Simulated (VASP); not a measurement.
# ErSe (Pm-3m) in VASP: a series of runs

The runs below take ErSe through single point, with PBEsol.

All numbers are computed with VASP 6.6.1; they aren't measurements. Logs are shortened: lines on timing, memory, paths and dates and some standing lists are left out, and cuts for length are marked.

### Step 1. The cell of the first run

The structure is cubic, space group Pm-3m (No. 221). The conventional cell has a = 3.477 Å, b = 3.477 Å, c = 3.477 Å, α = 90.00°, β = 90.00°, γ = 90.00°. Within 4.0 Å of Er (site symmetry m-3m) lie 8 Se at 3.01 Å and 6 Er at 3.48 Å. Within 4.0 Å of Se (site symmetry m-3m) lie 8 Er at 3.01 Å and 6 Se at 3.48 Å.

### Step 2. Single point, PBEsol, collinear spin, ferromagnetic start

Input file INCAR:

```
PREC = Accurate
ENCUT = 520
EDIFF = 1E-6
ISMEAR = 0
SIGMA = 0.05
LREAL = False
LASPH = True
NELM = 150
ALGO = Normal
ISIF = 2
LWAVE = False
LCHARG = False
ISPIN = 2
MAGMOM = 2.58 0
LORBIT = 11
LMAXMIX = 6
GGA = PS
NBANDS = 25
```

Input file KPOINTS:

```
Automatic mesh
0
Gamma
  10 10 10
```

Input file POSCAR:

```
ErSe
1.0
    3.4768371915      0.0000000000      0.0000000000
    0.0000000000      3.4768371915      0.0000000000
    0.0000000000      0.0000000000      3.4768371915
Er Se
1 1
Direct
    0.0000000000      0.0000000000      0.0000000000
    0.5000000000      0.5000000000      0.5000000000
```

Potentials or basis: VASP PAW PBE potentials, release 64 (Er, Se).

Launch:

```
$ cat potpaw_PBE.64/Er/POTCAR potpaw_PBE.64/Se/POTCAR > POTCAR
$ mpirun -np 1 vasp_std > vasp.out
```

OUTCAR:

```text
PREC = Accurate
   ENCUT = 520
   EDIFF = 1E-6
   ISMEAR = 0
   LREAL = False
   LASPH = True
   NELM = 150
   ISIF = 2
   ISPIN = 2
   LORBIT = 11
   GGA = PS

 ion  position               nearest neighbor table
   1  0.000  0.000  0.000-   2 3.01   2 3.01   2 3.01   2 3.01   2 3.01   2 3.01   2 3.01   2 3.01

   2  0.500  0.500  0.500-   1 3.01   1 3.01   1 3.01   1 3.01   1 3.01   1 3.01   1 3.01   1 3.01

  LATTYP: Found a simple cubic cell.
 ALAT       =     3.4768371915

  Lattice vectors:

 A1 = (   3.4768371915,   0.0000000000,   0.0000000000)
 A2 = (   0.0000000000,   3.4768371915,   0.0000000000)
 A3 = (   0.0000000000,   0.0000000000,   3.4768371915)

Analysis of symmetry for initial positions (statically):
=====================================================================
 Subroutine PRICEL returns:
 Original cell was already a primitive cell.

 Routine SETGRP: Setting up the symmetry group for a
 simple cubic supercell.

 Subroutine GETGRP returns: Found 48 space group operations
[... 9 lines left out ...]

 Routine SETGRP: Setting up the symmetry group for a
 simple cubic supercell.

 Subroutine GETGRP returns: Found 48 space group operations
 (whereof 48 operations were pure point group operations)
 out of a pool of 48 trial point group operations.

The dynamic configuration has the point symmetry O_h .

Analysis of structural, dynamic, and magnetic symmetry:
=====================================================================
 Subroutine PRICEL returns:
 Original cell was already a primitive cell.

 Routine SETGRP: Setting up the symmetry group for a
 simple cubic supercell.

 Subroutine GETGRP returns: Found 48 space group operations
 (whereof 48 operations were pure point group operations)
 out of a pool of 48 trial point group operations.

The overall configuration has the point symmetry O_h .

 Subroutine INISYM returns: Found 48 space group operations
[... 5 lines left out ...]
                                     Primitive cell

  volume of cell :      42.0294

  direct lattice vectors                    reciprocal lattice vectors
     3.476837192  0.000000000  0.000000000     0.287617724  0.000000000  0.000000000
     0.000000000  3.476837192  0.000000000     0.000000000  0.287617724  0.000000000
     0.000000000  0.000000000  3.476837192     0.000000000  0.000000000  0.287617724

  length of vectors
     3.476837192  3.476837192  3.476837192     0.287617724  0.287617724  0.287617724
[... 95 lines left out ...]
   EFERMI =   0.00;   METHOD = LEGACY
   ISMEAR =     0;   SIGMA  =   0.05  broadening in eV -4-tet -1-fermi 0-gaus
   EFERMI_NEDOS =   21; number of points for ismear=-14 and -15
   IALGO  =     38    algorithm
   IMIX   =      4    mixing-type and parameters
     AMIX     =   0.40;   BMIX     =  1.00
     AMIX_MAG =   1.60;   BMIX_MAG =  1.00
  volume/ion in A,a.u.               =      21.01       141.81
  Fermi-wavevector in a.u.,A,eV,Ry     =   1.429804  2.701938 27.814925  2.044339
  Thomas-Fermi vector in A             =   2.549718
   LORBIT       =     11    0 simple, 1 ext, 2 COOP (PROOUT), +10 PAW based schemes
   GGA     = PS    functional components
   LHFCALC =     F    Hartree Fock is set to
   AEXX    =    0.0000 exact exchange contribution
   IVDW    =     0    specifies the selected vdW correction
   LEPSILON=     F    determine dielectric tensor
   LRPA    =     F    only Hartree local field effects (RPA)
 spin polarized calculation
 Gauss-broadening in eV      SIGMA  =   0.05
  energy-cutoff  :      520.00
  volume of cell :       42.03
 maximum number of plane-waves:      1147
 NGX is ok and might be reduce to    28
   NGX = 13   NGY = 13   NGZ = 13

 number of electron      28.0000016 magnetization       2.2824714

 Free energy of the ion-electron system (eV)
  ---------------------------------------------------
  ext. energy  EPLUGINS =         0.00000000
  ---------------------------------------------------
  free energy    TOTEN  =       -12.46288518 eV

  energy without entropy =      -12.44164831  energy(sigma->0) =      -12.45226674

 E-fermi :   5.4701     XC(G=0): -11.3389

 val. band max:        5.4698885217   @ k =   0.5000   0.3000   0.3000
 cond. band min:       5.4711298914   @ k =   0.4000   0.3000   0.2000
 fundamental gap:      0.0012413697
 Fermi energy:         5.4701495827

 spin component 1

 k-point     1 :       0.0000    0.0000    0.0000
  band No.  band energies     occupation
      1     -43.9575      1.00000
      2     -17.9960      1.00000
      3     -17.9960      1.00000
      4     -17.9960      1.00000
      5      -9.3944      1.00000
      6       2.9106      1.00000
[... 661 lines left out ...]
     24      16.0867      0.00000
     25      17.3230      0.00000

 [... further k-points ...]

 spin component 2

 k-point     1 :       0.0000    0.0000    0.0000
  band No.  band energies     occupation
      1     -42.9558      1.00000
      2     -17.3005      1.00000
      3     -17.3005      1.00000
      4     -17.3005      1.00000
      5      -9.3805      1.00000
      6       3.4378      1.00000
[... 661 lines left out ...]
     24      16.1923      0.00000
     25      17.4287      0.00000

 [... further k-points ...]
[... 5 lines left out ...]
  --------------------------------------------------------------------------------------
  -------------------------------------------------------------------------------------
  Total        0.8186055      0.8186055      0.8186055     -0.0000000     -0.0000000     -0.0000000
  in kB       31.2055754     31.2055754     31.2055754     -0.0000000     -0.0000000     -0.0000000
  external PRESSURE =      31.2055754 kB  Pullay stress =       0.0000000 kB

 VOLUME and BASIS-vectors are now :
 -----------------------------------------------------------------------------
  energy-cutoff  :      520.00
  volume of cell :       42.03
      direct lattice vectors                 reciprocal lattice vectors
     3.476837192  0.000000000  0.000000000     0.287617724  0.000000000  0.000000000
     0.000000000  3.476837192  0.000000000     0.000000000  0.287617724  0.000000000
     0.000000000  0.000000000  3.476837192     0.000000000  0.000000000  0.287617724

 POSITION                                       TOTAL-FORCE (eV/Angst)
 -----------------------------------------------------------------------------------
      0.00000      0.00000      0.00000         0.000000      0.000000      0.000000
      1.73842      1.73842      1.73842         0.000000      0.000000      0.000000
 -----------------------------------------------------------------------------------
    total drift:                               -0.000000      0.000000     -0.000000

  FREE ENERGIE OF THE ION-ELECTRON SYSTEM (eV)
  ---------------------------------------------------
  free  energy   TOTEN  =       -12.4628851845 eV

  energy  without entropy=      -12.4416483054  energy(sigma->0) =      -12.45226674

 total charge

# of ion       s       p       d       f       tot
--------------------------------------------------
    1        2.069   5.774   0.402  11.461  19.706
    2        1.440   2.455   0.035   0.000   3.930
--------------------------------------------------
tot          3.509   8.229   0.437  11.461  23.636

 magnetization (x)

# of ion       s       p       d       f       tot
--------------------------------------------------
    1       -0.002  -0.020  -0.005   2.323   2.295
    2        0.002   0.013  -0.002   0.000   0.013
--------------------------------------------------
tot         -0.000  -0.007  -0.007   2.323   2.308
```

OSZICAR:

```text
N       E                     dE             d eps       ncg     rms          rms(c)
DAV:   1     0.164741534208E+03    0.16474E+03   -0.10020E+04  9087   0.643E+03
DAV:   2     0.142667347615E+02   -0.15047E+03   -0.13771E+03  7942   0.627E+02
DAV:   3    -0.832467934128E+01   -0.22591E+02   -0.21708E+02  8094   0.127E+02
DAV:   4    -0.116273770553E+02   -0.33027E+01   -0.32468E+01 10028   0.387E+01
DAV:   5    -0.120222884098E+02   -0.39491E+00   -0.37904E+00  8872   0.145E+01    0.247E+01
DAV:   6    -0.122825758411E+02   -0.26029E+00   -0.15429E+00 10316   0.243E+01    0.176E+01
DAV:   7    -0.124671000866E+02   -0.18452E+00   -0.19490E+00  9600   0.259E+01    0.139E+01
DAV:   8    -0.128342794693E+02   -0.36718E+00   -0.55464E+00  8422   0.642E+01    0.168E+01
DAV:   9    -0.124449063006E+02    0.38937E+00   -0.11056E+00  7658   0.383E+01    0.642E+00
DAV:  10    -0.124720355821E+02   -0.27129E-01   -0.76157E-02 10970   0.495E+00    0.234E+00
DAV:  11    -0.124674162654E+02    0.46193E-02   -0.44876E-02  9604   0.616E+00    0.124E+00
DAV:  12    -0.124631434101E+02    0.42729E-02   -0.26708E-02  9778   0.312E+00    0.417E-01
DAV:  13    -0.124629271799E+02    0.21623E-03   -0.13362E-03 10061   0.741E-01    0.169E-01
DAV:  14    -0.124628799961E+02    0.47184E-04   -0.27233E-04 10152   0.211E-01    0.831E-02
DAV:  15    -0.124628900170E+02   -0.10021E-04   -0.13211E-04  9968   0.220E-01    0.105E-01
DAV:  16    -0.124628836641E+02    0.63528E-05   -0.15337E-05  9389   0.108E-01    0.563E-02
DAV:  17    -0.124628854558E+02   -0.17916E-05   -0.25925E-05  6710   0.131E-01    0.204E-02
DAV:  18    -0.124628851845E+02    0.27126E-06   -0.14945E-06  6028   0.323E-02
   1 F= -.12462885E+02 E0= -.12452267E+02  d E =-.212369E-01  mag=     2.2822
```

stdout:

```text
POSCAR found type information on POSCAR ErSe
 POSCAR found :  2 types and       2 ions
 scaLAPACK will be used
 -----------------------------------------------------------------------------
|                                                                             |
|                                                                             |
|     You enforced a specific xc type in the INCAR file but a different       |
|     I HOPE YOU KNOW WHAT YOU ARE DOING!                                     |
|                                                                             |
 -----------------------------------------------------------------------------

 LDA part: xc-table for (Slater+PW92), standard interpolation
 POSCAR, INCAR and KPOINTS ok, starting setup
 FFT: planning ... GRIDC
 FFT: planning ... GRID_SOFT
 FFT: planning ... GRID
 WAVECAR not read
 entering main loop
```

It took 3.9 min on 1 thread of AMD EPYC 7R43 (Zen 3), shared host; peak memory 0.21 GiB.

What came out:

```yaml
Free_energy: -12.4629 eV
Pressure: 3.1 GPa
Net_moment: 2.28 μB per cell
Site_moments: Er +2.29; Se +0.01 μB
Valence_electrons_inside_the_program's_atomic_spheres: Er 19.71; Se 3.93
```

Caveat: the magnetic or orbital state may not be the lowest; the PAW data sets were made with another functional, which shifts forces and pressure a little; spin-orbit coupling is left out, which moves the levels of the heavy elements; without U or exact exchange the f levels are misplaced, which can shift volumes.

### Step 3. Single point, PBEsol, collinear spin, ferromagnetic start

This run uses another cell than the first one, of 19.94 Å³/atom, 0.949 times its volume.

Input file INCAR:

```
  PREC = Accurate
  ENCUT = 520
  EDIFF = 1E-6
  ISMEAR = 0
  SIGMA = 0.05
  LREAL = False
  LASPH = True
  NELM = 150
  ALGO = Normal
  ISIF = 2
  LWAVE = False
  LCHARG = False
  ISPIN = 2
  MAGMOM = 3 0
  LORBIT = 11
  LMAXMIX = 6
  GGA = PS
  NBANDS = 25
```

Input file KPOINTS:

```
regular mesh
0
Gamma
  10 10 10
```

Input file POSCAR:

```
ErSe
1.0
    3.4167242520      0.0000000000      0.0000000000
    0.0000000000      3.4167242520      0.0000000000
    0.0000000000      0.0000000000      3.4167242520
Er Se
1 1
Direct
    0.0000000000      0.0000000000      0.0000000000
    0.5000000000      0.5000000000      0.5000000000
```

Potentials or basis: VASP PAW PBE potentials, release 64 (Er, Se).

Launch:

```
$ cat potpaw_PBE.64/Er/POTCAR potpaw_PBE.64/Se/POTCAR > POTCAR
$ mpirun -np 1 vasp_std > vasp.out
```

It took 4.2 min on 1 thread of AMD EPYC 7R43 (Zen 3), shared host; peak memory 0.22 GiB.

Results (log left out):

```
Free energy                                           : -12.3890 eV
Pressure                                              : 8.2 GPa
Net moment                                            : 2.28 μB per cell
Site moments                                          : Er +2.30; Se +0.02 μB
Valence electrons inside the program's atomic spheres : Er 19.74; Se 3.96
```

Levels at points of the mesh, in eV from the Fermi level:
Spin up:
| k point | band 13 | band 14 | band 15 | band 16 | band 17 | band 18 |
| --- | --- | --- | --- | --- | --- | --- |
| (0.00, 0.00, 0.00) | -1.16 | -1.16 | -1.16 | -0.97 | -0.97 | 1.98 |
| (0.50, 0.00, 0.00) | -1.81 | -1.64 | -1.64 | 0.42 | 5.30 | 5.49 |
| (0.50, 0.50, 0.00) | -1.59 | -1.59 | -1.08 | -0.54 | 2.38 | 2.38 |
| (0.50, 0.50, 0.50) | -1.60 | -1.60 | -1.60 | 4.21 | 4.21 | 4.21 |
Spin down:
```tsv
k point	band 9	band 10	band 11	band 12	band 13	band 14	band 15	band 16	band 17	band 18
(0.00, 0.00, 0.00)	-1.00	-1.00	-0.49	-0.49	-0.49	0.36	0.41	0.41	0.41	1.99
(0.50, 0.00, 0.00)	-0.66	-0.44	-0.44	-0.06	0.09	0.09	0.31	0.42	5.35	5.54
(0.50, 0.50, 0.00)	-1.09	-0.38	-0.38	-0.35	-0.03	-0.03	0.15	0.91	2.51	2.53
(0.50, 0.50, 0.50)	-0.37	-0.37	-0.37	0.00	0.00	0.00	0.41	4.29	4.29	4.29
```

Caveat: the magnetic or orbital state may not be the lowest; the PAW data sets were made with another functional, which shifts forces and pressure a little; spin-orbit coupling is left out, which moves the levels of the heavy elements; without U or exact exchange the f levels are misplaced, which can shift volumes.

(Part 1 of 2 ends here.)
